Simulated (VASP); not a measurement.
VASP runs on MgPd₃ (space group Pm-3m) share one base input (PBEsol GGA, plane waves, VASP's PBE PAW potentials (set 64)) and change the settings named in each case.

**INCAR**
```
! general
SYSTEM   =  MgPd3
PREC     =  Accurate
ENCUT    =  300
LREAL    =  .FALSE.   ! projection in real space or not
LASPH    =  .TRUE.

! electronic loop
EDIFF    =  1E-6   ! SCF stop (eV)
NELM     =  100
ALGO     =  Normal   ! blocked Davidson
LMAXMIX  =  4   ! l cut-off of mixed one-centre charges

! smearing
ISMEAR   =  -1
SIGMA    =  0.1

! functional
GGA      =  PS

! ions
ISIF     =  2

! output
LWAVE    =  .FALSE.
LCHARG   =  .FALSE.
```

KPOINTS:
```
kpoints
0
G
 7 7 7
0 0 0
```

### POSCAR
```
MgPd3
1
    3.9647630000     0.0000000000     0.0000000000
    0.0000000000     3.9647630000     0.0000000000
    0.0000000000     0.0000000000     3.9647630000
Mg Pd
1 3
Direct
  0.0000000000   0.0000000000   0.0000000000
  0.0000000000   0.5000000000   0.5000000000
  0.5000000000   0.0000000000   0.5000000000
  0.5000000000   0.5000000000   0.0000000000
```

POTCAR, in this order: Mg Pd (PBE.64 set). Program: vasp_std.

```csv
change,E(σ→0) (eV/atom),pressure (GPa),−TS (eV)
base run,-5.3560,-6.23,-0.1230
"GGA removed, POTCAR Mg Pd (LDA.64 set)",-5.8076,(withheld),(withheld)
"GGA_COMPAT = .FALSE., LNONCOLLINEAR = .TRUE., LSORBIT = .TRUE., MAGMOM = 0.0 0.0 0.0 0.0 0.0 0.0 0.0 0.0 0.0 0.0 0.0 0.0, program vasp_ncl",-5.3834,-6.19,-0.1222
KPOINTS 3×3×3 Γ-centred mesh,-5.4209,-6.78,-0.0780
```

### Question
Some entries are withheld; supply them.

### Answer

- GGA removed, POTCAR Mg Pd (LDA.64 set), pressure (GPa): -10.90
- GGA removed, POTCAR Mg Pd (LDA.64 set), −TS (eV): -0.1227

Energies of different potentials or functionals have different zeros.  At 300 eV the pressure can carry a Pulay error.

Left out are runs that ran out of time, are held back, or changed the cell or the kind of run, fixed moments of cells without a moment, rows past the twelfth, gaps on odd meshes, pressures of charged cells and columns that move by less than the noise.

The structure comes from a computed database's MgPd3 entry (Pm-3m); how it stands against other phases isn't given here. The cell was not relaxed at this level, its lattice was scaled by up to 2.5 %.
